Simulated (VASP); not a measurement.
# IrRu3 (P-6m2) in VASP: a series of runs

The runs below take IrRu3 through single point, with PBE.

Program: VASP 6.6.1. These are calculated values, not measurements. Logs are shortened: lines on timing, memory, paths and dates and some standing lists are left out, and cuts for length are marked.

## Step 1: The cell of the first run

The structure is hexagonal, space group P-6m2 (No. 187). Conventional cell: a = 2.677 Å, b = 2.677 Å, c = 8.753 Å, α = 90.00°, β = 90.00°, γ = 120.00°. Within 3.5 Å of Ru (site symmetry -6m2) lie 12 Ru at 2.68 Å. Ru (site symmetry 3m) has 9 Ru at 2.68 Å and 3 Ir at 2.68 Å within 3.5 Å. Ir (site symmetry -6m2) has 6 Ir at 2.68 Å and 6 Ru at 2.68 Å within 3.5 Å.

## Step 2: Single point, PBE

Input file INCAR:

```
SYSTEM = IrRu3
ALGO = Normal
EDIFF = 1E-6
ENCUT = 500
GGA = PE
GGA_COMPAT = .FALSE.
ISIF = 2
ISMEAR = 0
LASPH = .TRUE.
LCHARG = .FALSE.
LREAL = .FALSE.
LWAVE = .FALSE.
NBANDS = 34
NELM = 120
PREC = Accurate
SIGMA = 0.1
```

Input file KPOINTS:

```
k-points
0
G
  6 6 2
  0 0 0
```

Input file POSCAR:

```
IrRu3
1.0
    2.6770977900      0.0000000000      0.0000000000
   -1.3385489000      2.3184347000      0.0000000000
    0.0000000000      0.0000000000      8.7531103400
Ru Ir
3 1
Direct
    0.3333333300      0.6666666700      0.0000000000
    0.6666666700      0.3333333300      0.2500000000
    0.6666666700      0.3333333300      0.7500000000
    0.3333333300      0.6666666700      0.5000000000
```

Potentials or basis: VASP PAW PBE potentials, release 64 (Ru_pv, Ir).

Started as:

```bash
cat potpaw_PBE.64/Ru_pv/POTCAR potpaw_PBE.64/Ir/POTCAR > POTCAR
mpirun -np 1 vasp_std > vasp.out
```

OUTCAR:

```text
SYSTEM = IrRu3
   EDIFF = 1E-6
   ENCUT = 500
   GGA = PE
   ISIF = 2
   ISMEAR = 0
   LASPH = .TRUE.
   LREAL = .FALSE.
   NELM = 120
   PREC = Accurate

 ion  position               nearest neighbor table
   1  0.333  0.667  0.000-   2 2.68   3 2.68   2 2.68   3 2.68   2 2.68   3 2.68
   2  0.667  0.333  0.250-   1 2.68   4 2.68   1 2.68   4 2.68   1 2.68   4 2.68
   3  0.667  0.333  0.750-   1 2.68   4 2.68   1 2.68   4 2.68   1 2.68   4 2.68
   4  0.333  0.667  0.500-   2 2.68   3 2.68   2 2.68   3 2.68   2 2.68   3 2.68

  LATTYP: Found a hexagonal cell.
 ALAT       =     2.6770977900
 C/A-ratio  =     3.2696266728

  Lattice vectors:

 A1 = (   2.6770977900,   0.0000000000,   0.0000000000)
 A2 = (  -1.3385489000,   2.3184347000,   0.0000000000)
 A3 = (   0.0000000000,   0.0000000000,   8.7531103400)

Analysis of symmetry for initial positions (statically):
=====================================================================
 Subroutine PRICEL returns:
 Original cell was already a primitive cell.

 Routine SETGRP: Setting up the symmetry group for a
 hexagonal supercell.

 Subroutine GETGRP returns: Found 12 space group operations
 (whereof 12 operations were pure point group operations)
 out of a pool of 24 trial point group operations.

The static configuration has the point symmetry D_3h.

Analysis of symmetry for dynamics (positions and initial velocities):
=====================================================================
 Subroutine PRICEL returns:
 Original cell was already a primitive cell.

 Routine SETGRP: Setting up the symmetry group for a
 hexagonal supercell.

 Subroutine GETGRP returns: Found 12 space group operations
 (whereof 12 operations were pure point group operations)
 out of a pool of 24 trial point group operations.

The dynamic configuration has the point symmetry D_3h.

 Subroutine INISYM returns: Found 12 space group operations
 (whereof 12 operations are pure point group operations),
 and found     1 'primitive' translations

----------------------------------------------------------------------------------------

                                     Primitive cell

  volume of cell :      54.3277

  direct lattice vectors                    reciprocal lattice vectors
     2.677097790  0.000000000  0.000000000     0.373538839  0.215662749  0.000000000
    -1.338548900  2.318434700  0.000000000     0.000000000  0.431325497  0.000000000
     0.000000000  0.000000000  8.753110340     0.000000000  0.000000000  0.114245104

  length of vectors
     2.677097790  2.677097797  8.753110340     0.431325498  0.431325497  0.114245104

  position of ions in fractional coordinates (direct lattice)
     0.333333330  0.666666670  0.000000000
     0.666666670  0.333333330  0.250000000
     0.666666670  0.333333330  0.750000000
     0.333333330  0.666666670  0.500000000

  ion indices of the primitive-cell ions
   primitive index   ion index
                 1           1
                 2           2
                 3           3
                 4           4

----------------------------------------------------------------------------------------

 KPOINTS: k-points

Automatic generation of k-mesh.
 Grid dimensions read from file:
 generate k-points for:    6    6    2

 Generating k-lattice:

  Cartesian coordinates                     Fractional coordinates (reciprocal lattice)
     0.062256473  0.035943792  0.000000000     0.166666667 -0.000000000  0.000000000
     0.000000000  0.071887583  0.000000000     0.000000000  0.166666667  0.000000000
     0.000000000  0.000000000  0.057122552     0.000000000  0.000000000  0.500000000

  Length of vectors
     0.071887583  0.071887583  0.057122552

  Shift w.r.t. Gamma in fractional coordinates (k-lattice)
     0.000000000  0.000000000  0.000000000

 Subroutine IBZKPT returns following result:
 ===========================================

 Found     14 irreducible k-points:

 Following reciprocal coordinates:
            Coordinates               Weight
  0.000000  0.000000  0.000000      1.000000
  0.166667 -0.000000  0.000000      6.000000
  0.333333 -0.000000  0.000000      6.000000
  0.500000 -0.000000  0.000000      3.000000
  0.166667  0.166667  0.000000      6.000000
  0.333333  0.166667  0.000000     12.000000
  0.333333  0.333333  0.000000      2.000000
  0.000000  0.000000  0.500000      1.000000
  0.166667 -0.000000  0.500000      6.000000
  0.333333 -0.000000  0.500000      6.000000
  0.500000 -0.000000  0.500000      3.000000
  0.166667  0.166667  0.500000      6.000000
  0.333333  0.166667  0.500000     12.000000
  0.333333  0.333333  0.500000      2.000000
   k-points           NKPTS =     14   k-points in BZ     NKDIM =     14   number of bands    NBANDS=     34
   number of dos      NEDOS =    301   number of ions     NIONS =      4
   total plane-waves  NPLWV =  25600
   dimension x,y,z NGX =    20 NGY =   20 NGZ =   64
   dimension x,y,z NGXF=    40 NGYF=   40 NGZF=  128
   ions per type =               3   1
   NGX,Y,Z   is equivalent  to a cutoff of  12.42, 12.42, 12.16 a.u.
   NGXF,Y,Z  is equivalent  to a cutoff of  24.84, 24.84, 24.31 a.u.
 SYSTEM =  IrRu3
   PREC   = accura    normal or accurate (medium, high low for compatibility)
   ISTART =      0    job   : 0-new  1-cont  2-samecut
   ICHARG =      2    charge: 1-file 2-atom 10-const
   ISPIN  =      1    spin polarized calculation?
   LNONCOLLINEAR =      F non collinear calculations
   LSORBIT =      F    spin-orbit coupling
   LASPH  =      T    aspherical Exc in radial PAW
   ENCUT  =  500.0 eV  36.75 Ry    6.06 a.u.   4.88  4.88 15.96*2*pi/ulx,y,z
   NELM   =    120;   NELMIN=  2; NELMDL= -5     # of ELM steps
   EDIFF  = 0.1E-05   stopping-criterion for ELM
   LREAL  =      F    real-space projection
   EDIFFG = 0.1E-04   stopping-criterion for IOM
   NSW    =      0    number of steps for IOM
   IBRION =     -1    ionic relax: 0-MD 1-quasi-New 2-CG
   NFREE  =      0    steps in history (QN), initial steepest desc. (CG)
   ISIF   =      2    stress and relaxation
   ISYM   =      2    0-nonsym 1-usesym 2-fastsym
   POTIM  = 0.5000    time-step for ionic-motion
   TEBEG  =    0.0;   TEEND  =   0.0 temperature during run
   PSTRESS=    0.0 pullay stress
   NELECT =      51.0000    total number of electrons
   NUPDOWN=      -1.0000    fix difference up-down
   EMIN   =  10.00;   EMAX   =-10.00  energy-range for DOS
   EFERMI =   0.00;   METHOD = LEGACY
   ISMEAR =     0;   SIGMA  =   0.10  broadening in eV -4-tet -1-fermi 0-gaus
   EFERMI_NEDOS =   21; number of points for ismear=-14 and -15
   IALGO  =     38    algorithm
   IMIX   =      4    mixing-type and parameters
     AMIX     =   0.40;   BMIX     =  1.00
     AMIX_MAG =   1.60;   BMIX_MAG =  1.00
  volume/ion in A,a.u.               =      13.58        91.66
  Fermi-wavevector in a.u.,A,eV,Ry     =   1.602966  3.029167 34.960182  2.569501
  Thomas-Fermi vector in A             =   2.699704
   LORBIT       =      0    0 simple, 1 ext, 2 COOP (PROOUT), +10 PAW based schemes
   GGA     = PE    functional components
   LHFCALC =     F    Hartree Fock is set to
   AEXX    =    0.0000 exact exchange contribution
   IVDW    =     0    specifies the selected vdW correction
   LEPSILON=     F    determine dielectric tensor
   LRPA    =     F    only Hartree local field effects (RPA)
 non-spin polarized calculation
 Gauss-broadening in eV      SIGMA  =   0.10
  energy-cutoff  :      500.00
  volume of cell :       54.33
 maximum number of plane-waves:      1410
 NGX is ok and might be reduce to    20
   NGX =  9   NGY =  9   NGZ = 31

 number of electron      51.0000008 magnetization

 Free energy of the ion-electron system (eV)
  ---------------------------------------------------
  ext. energy  EPLUGINS =         0.00000000
  ---------------------------------------------------
  free energy    TOTEN  =       -36.25931299 eV

  energy without entropy =      -36.22719745  energy(sigma->0) =      -36.24325522

 E-fermi :  12.5825     XC(G=0): -14.1455

 val. band max:       12.5177830036   @ k =   0.1667   0.1667   0.5000
 cond. band min:      12.5996109427   @ k =   0.1667  -0.0000   0.0000
 fundamental gap:      0.0818279391
 Fermi energy:        12.5824754703

 k-point     1 :       0.0000    0.0000    0.0000
  band No.  band energies     occupation
      1     -31.1113      2.00000
      2     -30.7924      2.00000
      3     -30.3574      2.00000
      4     -30.3319      2.00000
      5     -30.3319      2.00000
      6     -30.3085      2.00000
[... 26 lines left out ...]
     33      13.4467      0.00000
     34      21.7171      0.00000

 k-point     2 :       0.1667   -0.0000    0.0000
  band No.  band energies     occupation
      1     -31.0486      2.00000
      2     -30.7927      2.00000
      3     -30.5453      2.00000
      4     -30.5345      2.00000
      5     -30.3896      2.00000
      6     -30.3865      2.00000
[... 26 lines left out ...]
     33      17.2217      0.00000
     34      21.5430      0.00000

 k-point     3 :       0.3333   -0.0000    0.0000
  band No.  band energies     occupation
      1     -31.0333      2.00000
      2     -30.9933      2.00000
      3     -30.8977      2.00000
      4     -30.7974      2.00000
      5     -30.5723      2.00000
      6     -30.5010      2.00000
[... 26 lines left out ...]
     33      21.2885      0.00000
     34      21.3671      0.00000
[... 334 lines left out ...]
 k-point    13 :       0.3333    0.1667    0.5000
  band No.  band energies     occupation
      1     -31.0947      2.00000
      2     -31.0725      2.00000
      3     -30.9902      2.00000
      4     -30.7330      2.00000
      5     -30.6776      2.00000
      6     -30.6249      2.00000
[... 26 lines left out ...]
     33      19.2635      0.00000
     34      21.6204      0.00000

 k-point    14 :       0.3333    0.3333    0.5000
  band No.  band energies     occupation
      1     -30.9905      2.00000
      2     -30.9557      2.00000
      3     -30.9510      2.00000
      4     -30.8825      2.00000
      5     -30.8785      2.00000
      6     -30.7175      2.00000
[... 26 lines left out ...]
     33      20.2579      0.00000
     34      20.7659      0.00000

------------------------ aborting loop because EDIFF is reached ----------------------------------------

  FORCE on cell =-STRESS in cart. coord.  units (eV):
  Direction    XX          YY          ZZ          XY          YZ          ZX
  --------------------------------------------------------------------------------------
  -------------------------------------------------------------------------------------
  Total        6.0244792      6.0244793     -0.9250250     -0.0000000      0.0000000      0.0000000
  in kB      177.6677435    177.6677444    -27.2798863     -0.0000004      0.0000000      0.0000000
  external PRESSURE =     109.3518672 kB  Pullay stress =       0.0000000 kB

 VOLUME and BASIS-vectors are now :
 -----------------------------------------------------------------------------
  energy-cutoff  :      500.00
  volume of cell :       54.33
      direct lattice vectors                 reciprocal lattice vectors
     2.677097790  0.000000000  0.000000000     0.373538839  0.215662749  0.000000000
    -1.338548900  2.318434700  0.000000000     0.000000000  0.431325497  0.000000000
     0.000000000  0.000000000  8.753110340     0.000000000  0.000000000  0.114245104

 POSITION                                       TOTAL-FORCE (eV/Angst)
 -----------------------------------------------------------------------------------
     -0.00000      1.54562      0.00000         0.000000     -0.000000      0.000000
      1.33855      0.77281      2.18828        -0.000000     -0.000000     -0.684398
      1.33855      0.77281      6.56483        -0.000000      0.000000      0.684398
     -0.00000      1.54562      4.37656         0.000000     -0.000000      0.000000
 -----------------------------------------------------------------------------------
    total drift:                               -0.000012      0.000007      0.000000

  FREE ENERGIE OF THE ION-ELECTRON SYSTEM (eV)
  ---------------------------------------------------
  free  energy   TOTEN  =       -36.2593129911 eV

  energy  without entropy=      -36.2271974494  energy(sigma->0) =      -36.24325522
```

Run time: 66 s. Hardware: 1 thread of Intel Xeon 8259CL, shared host; peak memory 0.18 GiB.

What came out:

```yaml
Free_energy: -36.2593 eV
Pressure: 10.9 GPa
Largest_force: 0.684 eV/Å
Band_gap_on_the_k_mesh: zero (an odd number of electrons rules out a gap without spin polarisation)
```

Forces on the atoms (eV/Å):
```
Ru   0.000  0.000  0.000
Ru   0.000  0.000 -0.684
Ru   0.000  0.000  0.684
Ir   0.000  0.000  0.000
```

Stress tensor (GPa, compression positive):
```
17.77  0.00  0.00
 0.00 17.77  0.00
 0.00  0.00 -2.73
```

Levels at points of the mesh, in eV from the Fermi level:
```tsv
k point	band 22	band 23	band 24	band 25	band 26	band 27	band 28	band 29
(0.00, 0.00, 0.00)	-2.85	-2.34	-2.34	-1.62	-1.62	0.10	0.10	0.20
(0.50, 0.00, 0.00)	-1.27	-0.10	0.05	1.25	1.46	1.51	1.53	1.70
(0.00, 0.00, 0.50)	-2.53	-2.53	-1.59	-1.35	-1.08	-1.08	-0.80	-0.80
(0.50, 0.00, 0.50)	0.12	0.35	0.36	0.49	1.33	1.46	1.59	1.68
```

Caveat: the k points lie up to 0.45 Å⁻¹ apart, too coarse for converged energies and pressures of a metal; spin-orbit coupling is left out, which moves the levels of the heavy elements.

## Step 3: Single point, PBE

This run uses another cell than the first one, of 14.01 Å³/atom.

Input file INCAR:

```
SYSTEM = IrRu3
ALGO = Normal
EDIFF = 1E-6
ENCUT = 500
GGA = PE
GGA_COMPAT = .False.
ISIF = 2
ISMEAR = 0
LASPH = .True.
LCHARG = .False.
LREAL = .False.
LWAVE = .False.
NBANDS = 34
NELM = 120
PREC = Accurate
SIGMA = 0.1
```

Input file KPOINTS:

```
k-points
0
Gamma
  6 6 2
  0 0 0
```

Input file POSCAR:

```
IrRu3
1.0
    2.7487606000      0.0000000030      0.0000000000
   -1.3743803026      2.3804965070      0.0000000000
    0.0000000000      0.0000000000      8.5636354464
Ru Ir
3 1
Direct
    0.3333333333      0.6666666667      0.0000000000
    0.6666666667      0.3333333333      0.2452626571
    0.6666666667      0.3333333333      0.7547373429
    0.3333333333      0.6666666667      0.5000000000
```

Potentials or basis: VASP PAW PBE potentials, release 64 (Ru_pv, Ir).

Started as:

```bash
cat potpaw_PBE.64/Ru_pv/POTCAR potpaw_PBE.64/Ir/POTCAR > POTCAR
mpirun -np 1 vasp_std > vasp.out
```

OUTCAR:

```text
SYSTEM = IrRu3
   EDIFF = 1E-6
   ENCUT = 500
   GGA = PE
   ISIF = 2
   ISMEAR = 0
   LASPH = .True.
   LREAL = .False.
   NELM = 120
   PREC = Accurate

 ion  position               nearest neighbor table
   1  0.333  0.667  0.000-   2 2.63   3 2.63   2 2.63   3 2.63   2 2.63   3 2.63
   2  0.667  0.333  0.245-   1 2.63   1 2.63   1 2.63   4 2.70   4 2.70   4 2.70
   3  0.667  0.333  0.755-   1 2.63   1 2.63   1 2.63   4 2.70   4 2.70   4 2.70
   4  0.333  0.667  0.500-   2 2.70   3 2.70   2 2.70   3 2.70   2 2.70   3 2.70

[... 706 lines left out ...]
  Direction    XX          YY          ZZ          XY          YZ          ZX
  --------------------------------------------------------------------------------------
  -------------------------------------------------------------------------------------
  Total        0.0011137      0.0011137      0.0402718     -0.0000000      0.0000000      0.0000000
  in kB        0.0318444      0.0318444      1.1514615     -0.0000000      0.0000000      0.0000000
  external PRESSURE =       0.4050501 kB  Pullay stress =       0.0000000 kB

 VOLUME and BASIS-vectors are now :
 -----------------------------------------------------------------------------
  energy-cutoff  :      500.00
  volume of cell :       56.04
      direct lattice vectors                 reciprocal lattice vectors
     2.748760600  0.000000003  0.000000000     0.363800325  0.210040216  0.000000000
    -1.374380303  2.380496507  0.000000000    -0.000000000  0.420080431  0.000000000
     0.000000000  0.000000000  8.563635446     0.000000000  0.000000000  0.116772836

 POSITION                                       TOTAL-FORCE (eV/Angst)
 -----------------------------------------------------------------------------------
     -0.00000      1.58700      0.00000        -0.000000     -0.000000      0.000000
      1.37438      0.79350      2.10034         0.000000      0.000000     -0.018877
      1.37438      0.79350      6.46330         0.000000      0.000000      0.018877
     -0.00000      1.58700      4.28182        -0.000000     -0.000000      0.000000
 -----------------------------------------------------------------------------------
    total drift:                               -0.000000      0.000000      0.000000

  FREE ENERGIE OF THE ION-ELECTRON SYSTEM (eV)
  ---------------------------------------------------
  free  energy   TOTEN  =       -36.4491224599 eV

  energy  without entropy=      -36.4165379263  energy(sigma->0) =      -36.43283019
```

OSZICAR:

```text
N       E                     dE             d eps       ncg     rms          rms(c)
DAV:   1     0.586171647504E+03    0.58617E+03   -0.28672E+04   952   0.158E+03
DAV:   2    -0.182848285887E+02   -0.60446E+03   -0.58345E+03   958   0.505E+02
DAV:   3    -0.389015180921E+02   -0.20617E+02   -0.19550E+02  1070   0.101E+02
DAV:   4    -0.393548688137E+02   -0.45335E+00   -0.45120E+00  1050   0.140E+01
DAV:   5    -0.393699942190E+02   -0.15125E-01   -0.15122E-01  1228   0.247E+00    0.252E+01
DAV:   6    -0.395557594135E+02   -0.18577E+00   -0.27971E+01  1232   0.393E+01    0.204E+01
DAV:   7    -0.377521143784E+02    0.18036E+01   -0.19962E+01  1186   0.346E+01    0.109E+01
DAV:   8    -0.373550311712E+02    0.39708E+00   -0.87522E+00  1026   0.225E+01    0.850E+00
DAV:   9    -0.365259132435E+02    0.82912E+00   -0.41768E+00  1122   0.140E+01    0.247E+00
DAV:  10    -0.364584074574E+02    0.67506E-01   -0.19655E-01  1154   0.408E+00    0.124E+00
DAV:  11    -0.364499837135E+02    0.84237E-02   -0.27656E-02  1170   0.117E+00    0.459E-01
DAV:  12    -0.364492720158E+02    0.71170E-03   -0.29358E-03  1126   0.443E-01    0.126E-01
DAV:  13    -0.364492583449E+02    0.13671E-04   -0.11791E-03  1074   0.272E-01    0.122E-01
DAV:  14    -0.364491197622E+02    0.13858E-03   -0.64605E-04  1134   0.198E-01    0.197E-02
DAV:  15    -0.364491247771E+02   -0.50148E-05   -0.19411E-05  1158   0.356E-02    0.103E-02
DAV:  16    -0.364491226999E+02    0.20771E-05   -0.34338E-06   684   0.162E-02    0.299E-03
DAV:  17    -0.364491224599E+02    0.24006E-06   -0.76495E-07   548   0.753E-03
   1 F= -.36449122E+02 E0= -.36432830E+02  d E =-.325845E-01
```

stdout:

```text
POSCAR found type information on POSCAR RuIr
 POSCAR found :  2 types and       4 ions
 scaLAPACK will be used
 LDA part: xc-table for (Slater+PW92), standard interpolation
 POSCAR, INCAR and KPOINTS ok, starting setup
 FFT: planning ... GRIDC
 FFT: planning ... GRID_SOFT
 FFT: planning ... GRID
 WAVECAR not read
 entering main loop
```

Wall time 60 s (1 thread of Intel Xeon 8259CL, shared host); peak memory 0.18 GiB.

Results:

```yaml
Free_energy: -36.4491 eV
Pressure: 0.0 GPa
Largest_force: 0.019 eV/Å
Band_gap_on_the_k_mesh: zero (an odd number of electrons rules out a gap without spin polarisation)
```

Forces on the atoms (eV/Å):
```
Ru   0.000  0.000  0.000
Ru   0.000  0.000 -0.019
Ru   0.000  0.000  0.019
Ir   0.000  0.000  0.000
```

Caveat: the k points lie up to 0.44 Å⁻¹ apart, too coarse for converged energies and pressures of a metal; spin-orbit coupling is left out, which moves the levels of the heavy elements.

The gap in the log of VASP goes by the Fermi energy; the results here count the filled bands.